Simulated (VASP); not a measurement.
A cell of PbO (litharge) near equilibrium:

```
CELL_PARAMETERS angstrom
      4.05666     0.00000     0.00000
      0.00000     4.05666     0.00000
      0.00000     0.00000     5.45208
ATOMIC_POSITIONS crystal
  Pb 0.50000 0.00000 0.78147
  Pb 0.00000 0.50000 0.21853
  O  0.50000 0.50000 0.00000
  O  0.00000 0.00000 0.00000
```

Method: PBE GGA, VASP's PBE PAW potentials (set 64) (plane waves; VASP).

Without a dispersion term in the relaxation, distances and binding between the weakly bound layers, chains or molecules are unreliable, and so is what depends on them. Unless said otherwise, spin-orbit coupling is left out, though it shifts the bands of the heavy elements here.

```json
[
 {"run": "as it is", "ΔE (meV/atom)": "0.0", "σxx": "0.04", "σyy": "0.04", "σzz": "0.07", "largest shear component, with its sign (GPa)": "0.00", "largest force (eV/Å)": "0.014", "gap (eV)": "1.68"},
 {"run": "after one change", "ΔE (meV/atom)": "16.9", "σxx": "0.22", "σyy": "0.88", "σzz": "0.33", "largest shear component, with its sign (GPa)": "0.82", "largest force (eV/Å)": "0.947", "gap (eV)": "1.68"}
]
```
Stress is in GPa, positive when the cell is compressed; gaps are those on the k-mesh, and 0.00 means metallic.

Problem. What was changed between the two runs?
A. atom 2 (Pb) moved by -0.050 Å along x
B. atom 3 (O) moved by 0.200 Å along x
C. atom 4 (O) moved by 0.150 Å along y
D. atom 2 (Pb) moved by 0.150 Å along x

Solution. C, atom 4 (O) moved by 0.150 Å along y

The compound is PbO in the litharge structure.
